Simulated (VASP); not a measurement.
# FeSi2 (Linzhiite) (P4/mmm) in VASP: a series of runs, part 2 of 2

VASP 6.6.1. Earlier steps stand in the parts before.

### 3 Density of states, PBEsol, collinear spin, ferromagnetic start

POSCAR

```
FeSi2
1.0
    2.6840000000      0.0000000000      0.0000000000
    0.0000000000      2.6840000000      0.0000000000
    0.0000000000      0.0000000000      5.1280000000
Fe Si
1 2
Direct
    0.0000000000      0.0000000000      0.0000000000
    0.5000000000      0.5000000000      0.7300000000
    0.5000000000      0.5000000000      0.2700000000
```

INCAR.step1

```
SYSTEM = FeSi2
ALGO = Fast ; EDIFF = 1E-7
ENCUT = 520 ; GGA = PS
ISIF = 2 ; ISMEAR = 0
ISPIN = 2 ; LASPH = .True.
LCHARG = .True. ; LMAXMIX = 4
LREAL = .False. ; LWAVE = .False.
MAGMOM = 3 0 0 ; NELM = 100
PREC = Accurate ; SIGMA = 0.02
```

KPOINTS.step1

```
k-points
0
Gamma
  10 10 5
  0 0 0
```

INCAR.step2

```
SYSTEM = FeSi2
ALGO = Fast ; EDIFF = 1E-7
ENCUT = 520 ; GGA = PS
ICHARG = 11 ; ISIF = 2
ISMEAR = -5 ; ISPIN = 2
LASPH = .True. ; LCHARG = .False.
LMAXMIX = 4 ; LORBIT = 10
LREAL = .False. ; LWAVE = .False.
MAGMOM = 3 0 0 ; NEDOS = 2001
NELM = 100 ; PREC = Accurate
SIGMA = 0.02
```

KPOINTS.step2

```
k-points
0
Gamma
  15 15 8
  0 0 0
```

Potentials or basis: VASP PAW PBE potentials, release 64 (Fe, Si).

Launch:

```
> cat potpaw_PBE.64/Fe/POTCAR potpaw_PBE.64/Si/POTCAR > POTCAR
> cp INCAR.step1 INCAR
> cp KPOINTS.step1 KPOINTS
> mpirun -np 1 vasp_std > vasp.out
> cp INCAR.step2 INCAR
> cp KPOINTS.step2 KPOINTS
> mpirun -np 1 vasp_std > vasp.out
```

OUTCAR:

```text
SYSTEM = FeSi2
   EDIFF = 1E-7
   ENCUT = 520
   GGA = PS
   ICHARG = 11
   ISIF = 2
   ISMEAR = -5
   ISPIN = 2
   LASPH = .True.
   LORBIT = 10
   LREAL = .False.
   NELM = 100
   PREC = Accurate

 ion  position               nearest neighbor table
   1  0.000  0.000  0.000-   2 2.35   3 2.35   2 2.35   3 2.35   2 2.35   3 2.35   2 2.35   3 2.35

   2  0.500  0.500  0.730-   1 2.35   1 2.35   1 2.35   1 2.35   3 2.36   3 2.77
   3  0.500  0.500  0.270-   1 2.35   1 2.35   1 2.35   1 2.35   2 2.36   2 2.77

  LATTYP: Found a simple tetragonal cell.
 ALAT       =     2.6840000000
 C/A-ratio  =     1.9105812221
[... 1044 lines left out ...]
  energy-cutoff  :      520.00
  volume of cell :       36.94
      direct lattice vectors                 reciprocal lattice vectors
     2.684000000  0.000000000  0.000000000     0.372578241  0.000000000  0.000000000
     0.000000000  2.684000000  0.000000000     0.000000000  0.372578241  0.000000000
     0.000000000  0.000000000  5.128000000     0.000000000  0.000000000  0.195007800

 POSITION                                       TOTAL-FORCE (eV/Angst)
 -----------------------------------------------------------------------------------
      0.00000      0.00000      0.00000         0.000000     -0.000000      0.000000
      1.34200      1.34200      3.74344        -0.000000     -0.000000     -0.257633
      1.34200      1.34200      1.38456         0.000000      0.000000      0.257633
 -----------------------------------------------------------------------------------
    total drift:                               -0.000000      0.000000      0.000000

  FREE ENERGIE OF THE ION-ELECTRON SYSTEM (eV)
  ---------------------------------------------------
  free  energy   TOTEN  =       -21.9467070743 eV

  energy  without entropy=      -21.9467070743  energy(sigma->0) =      -21.94670707

 total charge

# of ion       s       p       d       tot
------------------------------------------
    1        0.468   0.705   6.710   7.884
    2        0.733   0.892   0.000   1.625
    3        0.733   0.892   0.000   1.625
--------------------------------------------------
tot          1.934   2.489   6.710  11.134

 magnetization (x)

# of ion       s       p       d       tot
------------------------------------------
    1       -0.001  -0.003   0.078   0.075
    2       -0.001  -0.002   0.000  -0.003
    3       -0.001  -0.002   0.000  -0.003
--------------------------------------------------
tot         -0.002  -0.008   0.078   0.068
```

OUTCAR.step1:

```text
SYSTEM = FeSi2
   EDIFF = 1E-7
   ENCUT = 520
   GGA = PS
   ISIF = 2
[... 1070 lines left out ...]
      0.00000      0.00000      0.00000         0.000000     -0.000000     -0.000000
      1.34200      1.34200      3.74344         0.000000     -0.000000     -0.276575
      1.34200      1.34200      1.38456        -0.000000      0.000000      0.276575
 -----------------------------------------------------------------------------------
    total drift:                                0.000000      0.000000      0.000000

  FREE ENERGIE OF THE ION-ELECTRON SYSTEM (eV)
  ---------------------------------------------------
  free  energy   TOTEN  =       -21.9488116289 eV

  energy  without entropy=      -21.9486009349  energy(sigma->0) =      -21.94870628
```

OSZICAR.step1:

```text
N       E                     dE             d eps       ncg     rms          rms(c)
DAV:   1     0.612627782596E+02    0.61263E+02   -0.70074E+03  3552   0.111E+03
DAV:   2    -0.192124486727E+02   -0.80475E+02   -0.72638E+02  3618   0.219E+02
DAV:   3    -0.228070949332E+02   -0.35946E+01   -0.34530E+01  4862   0.509E+01
DAV:   4    -0.228835940685E+02   -0.76499E-01   -0.76300E-01  4052   0.701E+00
DAV:   5    -0.228856471427E+02   -0.20531E-02   -0.20527E-02  4866   0.122E+00    0.195E+01
RMM:   6    -0.260558039454E+02   -0.31702E+01   -0.21523E+01  4105   0.630E+01    0.192E+01
RMM:   7    -0.220031891579E+02    0.40526E+01   -0.65940E+00  3543   0.370E+01    0.645E+00
RMM:   8    -0.219456442314E+02    0.57545E-01   -0.58186E-01  3967   0.658E+00    0.233E+00
RMM:   9    -0.219534559408E+02   -0.78117E-02   -0.14107E-01  4166   0.362E+00    0.157E+00
RMM:  10    -0.219497175130E+02    0.37384E-02   -0.56963E-02  4521   0.189E+00    0.554E-01
RMM:  11    -0.219488307518E+02    0.88676E-03   -0.10010E-02  4330   0.701E-01    0.282E-01
RMM:  12    -0.219487368455E+02    0.93906E-04   -0.16221E-03  4573   0.383E-01    0.196E-01
RMM:  13    -0.219487988576E+02   -0.62012E-04   -0.47369E-04  4582   0.146E-01    0.940E-02
RMM:  14    -0.219488059610E+02   -0.71034E-05   -0.99854E-05  4433   0.816E-02    0.262E-02
RMM:  15    -0.219488113108E+02   -0.53497E-05   -0.17489E-05  4549   0.401E-02    0.902E-03
RMM:  16    -0.219488115587E+02   -0.24798E-06   -0.35662E-06  4531   0.145E-02    0.582E-03
RMM:  17    -0.219488116289E+02   -0.70171E-07   -0.78034E-07  4011   0.676E-03
   1 F= -.21948812E+02 E0= -.21948706E+02  d E =-.210694E-03  mag=     0.1010
```

Hardware: 1 thread of Intel Xeon 6975P-C (Granite Rapids), shared host.

What came out:

```
Net moment                                            : 0.10 μB per cell
Site moments                                          : Fe +0.07; Si -0.00 μB
Valence electrons inside the program's atomic spheres : Fe 7.88; Si 1.62
```

Levels at points of the mesh, in eV from the Fermi level:
Spin up:
```csv
k point,band 4,band 5,band 6,band 7,band 8,band 9,band 10,band 11,band 12,band 13
"(0.00, 0.00, 0.00)",-3.72,-1.72,-1.58,-1.58,-0.71,4.55,4.55,6.43,7.13,7.98
"(0.00, 0.00, 0.50)",-3.70,-2.37,-1.63,-1.63,-0.71,2.40,5.66,5.66,6.37,6.73
```
Spin down:
```csv
k point,band 5,band 6,band 7,band 8,band 9,band 10,band 11,band 12
"(0.00, 0.00, 0.00)",-1.64,-1.52,-1.52,-0.65,4.55,4.55,6.43,7.17
"(0.00, 0.00, 0.50)",-2.37,-1.56,-1.56,-0.65,2.47,5.66,5.66,6.37
```

States per cell in windows of 1 eV (zero at the Fermi level; states under -8 eV left out):
| from (eV) | up | down | Fe1_d_up | Fe1_d_down | Si2_p_down | Si3_p_down | Si2_p_up | Si3_p_up |
| --- | --- | --- | --- | --- | --- | --- | --- | --- |
| -8.0 | 0.34 | 0.33 | 0.06 | 0.06 | 0.02 | 0.02 | 0.02 | 0.02 |
| -7.0 | 0.38 | 0.38 | 0.07 | 0.07 | 0.03 | 0.03 | 0.03 | 0.03 |
| -6.0 | 0.61 | 0.59 | 0.15 | 0.14 | 0.06 | 0.06 | 0.06 | 0.06 |
| -5.0 | 0.92 | 0.90 | 0.31 | 0.29 | 0.09 | 0.09 | 0.09 | 0.09 |
| -4.0 | 1.05 | 1.00 | 0.51 | 0.46 | 0.08 | 0.08 | 0.08 | 0.08 |
| -3.0 | 1.33 | 1.25 | 0.82 | 0.75 | 0.07 | 0.07 | 0.07 | 0.07 |
| -2.0 | 1.36 | 1.42 | 1.09 | 1.13 | 0.03 | 0.03 | 0.03 | 0.03 |
| -1.0 | 0.51 | 0.52 | 0.33 | 0.33 | 0.02 | 0.02 | 0.02 | 0.02 |
| 0.0 | 0.75 | 0.84 | 0.49 | 0.58 | 0.03 | 0.03 | 0.03 | 0.03 |
| 1.0 | 0.52 | 0.50 | 0.20 | 0.20 | 0.03 | 0.03 | 0.03 | 0.03 |
| 2.0 | 0.85 | 0.86 | 0.25 | 0.26 | 0.06 | 0.06 | 0.06 | 0.06 |
| 3.0 | 0.81 | 0.82 | 0.19 | 0.20 | 0.06 | 0.06 | 0.06 | 0.06 |
| 4.0 | 0.73 | 0.74 | 0.13 | 0.13 | 0.07 | 0.07 | 0.07 | 0.07 |
| 5.0 | 0.68 | 0.68 | 0.09 | 0.09 | 0.08 | 0.08 | 0.08 | 0.08 |
| 6.0 | 0.56 | 0.56 | 0.06 | 0.06 | 0.07 | 0.07 | 0.07 | 0.07 |
| 7.0 | 0.46 | 0.46 | 0.04 | 0.05 | 0.06 | 0.06 | 0.06 | 0.06 |

Caveat: the PAW data sets were made with another functional, which shifts forces and pressure a little; tetrahedron occupations give inexact forces and stress in metals.

### 4 Electric field gradients, PBEsol, collinear spin, ferromagnetic start

INCAR

```
  PREC = Accurate
  ENCUT = 520
  EDIFF = 1E-8
  ISMEAR = 0
  SIGMA = 0.02
  LREAL = False
  LASPH = True
  NELM = 100
  ALGO = Fast
  ISIF = 2
  LWAVE = False
  LCHARG = False
  ISPIN = 2
  MAGMOM = 3 0 0
  LORBIT = 11
  LMAXMIX = 4
  GGA = PS
  LEFG = True
```

KPOINTS

```
Automatic mesh
0
Gamma
  10 10 5
```

POSCAR is that of step 3.

Potentials or basis: VASP PAW PBE potentials, release 64 (Fe, Si).

Launch:

```
> cat potpaw_PBE.64/Fe/POTCAR potpaw_PBE.64/Si/POTCAR > POTCAR
> mpirun -np 1 vasp_std > vasp.out
```

OUTCAR:

```text
PREC = Accurate
   ENCUT = 520
   EDIFF = 1E-8
   ISMEAR = 0
   LREAL = False
   LASPH = True
   NELM = 100
   ISIF = 2
   ISPIN = 2
   LORBIT = 11
   GGA = PS

 ion  position               nearest neighbor table
   1  0.000  0.000  0.000-   2 2.35   3 2.35   2 2.35   3 2.35   2 2.35   3 2.35   2 2.35   3 2.35

   2  0.500  0.500  0.730-   1 2.35   1 2.35   1 2.35   1 2.35   3 2.36   3 2.77
   3  0.500  0.500  0.270-   1 2.35   1 2.35   1 2.35   1 2.35   2 2.36   2 2.77

  LATTYP: Found a simple tetragonal cell.
 ALAT       =     2.6840000000
 C/A-ratio  =     1.9105812221

  Lattice vectors:

 A1 = (   2.6840000000,   0.0000000000,   0.0000000000)
 A2 = (   0.0000000000,   2.6840000000,   0.0000000000)
 A3 = (   0.0000000000,   0.0000000000,   5.1280000000)

Analysis of symmetry for initial positions (statically):
=====================================================================
 Subroutine PRICEL returns:
 Original cell was already a primitive cell.

[... 1049 lines left out ...]
  ---------------------------------------------------
  free  energy   TOTEN  =       -21.9488116156 eV

  energy  without entropy=      -21.9486009100  energy(sigma->0) =      -21.94870626

 Electric field gradients (V/A^2)
---------------------------------------------------------------------
 ion       V_xx      V_yy      V_zz      V_xy      V_xz      V_yz
---------------------------------------------------------------------
   1      20.081    20.081   -40.163     0.000     0.000     0.000
   2      13.470    13.470   -26.939    -0.000    -0.000    -0.000
   3      13.470    13.470   -26.939    -0.000    -0.000    -0.000
---------------------------------------------------------------------

 Electric field gradients after diagonalization (V/A^2)
 (convention: |V_zz| > |V_xx| > |V_yy|)
----------------------------------------------------------------------
 ion       V_xx      V_yy      V_zz     asymmetry (V_yy - V_xx)/ V_zz
----------------------------------------------------------------------
   1      20.081    20.081   -40.163       0.000
   2      13.470    13.470   -26.939       0.000
   3      13.470    13.470   -26.939       0.000
----------------------------------------------------------------------

           NMR quadrupolar parameters

 Cq : quadrupolar parameter    Cq=e*Q*V_zz/h
 eta: asymmetry parameters     (V_yy - V_xx)/ V_zz
 Q  : nuclear electric quadrupole moment in mb (millibarn)
----------------------------------------------------------------------
 ion       Cq(MHz)       eta       Q (mb)
----------------------------------------------------------------------
   1      -0.097       0.000       1.000
   2      -0.065       0.000       1.000
   3      -0.065       0.000       1.000
----------------------------------------------------------------------

 total charge

# of ion       s       p       d       tot
------------------------------------------
    1        0.468   0.705   6.708   7.882
    2        0.733   0.893   0.000   1.626
    3        0.733   0.893   0.000   1.626
--------------------------------------------------
tot          1.934   2.491   6.708  11.133

 magnetization (x)

# of ion       s       p       d       tot
------------------------------------------
    1       -0.001  -0.002   0.107   0.104
    2       -0.001  -0.001   0.000  -0.002
    3       -0.001  -0.001   0.000  -0.002
--------------------------------------------------
tot         -0.002  -0.004   0.107   0.101
```

stdout:

```text
POSCAR found type information on POSCAR FeSi
 POSCAR found :  2 types and       3 ions
 scaLAPACK will be used
 -----------------------------------------------------------------------------
|                                                                             |
|                                                                             |
|     You enforced a specific xc type in the INCAR file but a different       |
|     I HOPE YOU KNOW WHAT YOU ARE DOING!                                     |
|                                                                             |
 -----------------------------------------------------------------------------

 LDA part: xc-table for (Slater+PW92), standard interpolation
 POSCAR, INCAR and KPOINTS ok, starting setup
 FFT: planning ... GRIDC
 FFT: planning ... GRID_SOFT
 FFT: planning ... GRID
 WAVECAR not read
 entering main loop
ion   1

ion   2

ion   3
```

Results:

* Free energy: -21.9488 eV
* Pressure: -1.1 GPa
* Largest force: 0.277 eV/Å
* Band gap on the k mesh: none (metal or under the smearing width)
* Net moment: 0.10 μB per cell
* Site moments: Fe +0.10; Si -0.00 μB
* Valence electrons inside the program's atomic spheres: Fe 7.88; Si 1.63

Forces in eV/Å, atoms in the order of the input:
```
Fe   0.000  0.000  0.000
Si   0.000  0.000 -0.277
Si   0.000  0.000  0.277
```

Stress tensor (GPa, compression positive):
```
-0.58  0.00  0.00
 0.00 -0.58  0.00
 0.00  0.00 -2.28
```

Electric field gradients, principal values (V/Å²):
| atom | Vxx | Vyy | Vzz |
| --- | --- | --- | --- |
| 1 Fe | 20.081 | 20.081 | -40.163 |
| 2 Si | 13.470 | 13.470 | -26.939 |
| 3 Si | 13.470 | 13.470 | -26.939 |

Caveat: the PAW data sets were made with another functional, which shifts forces and pressure a little.
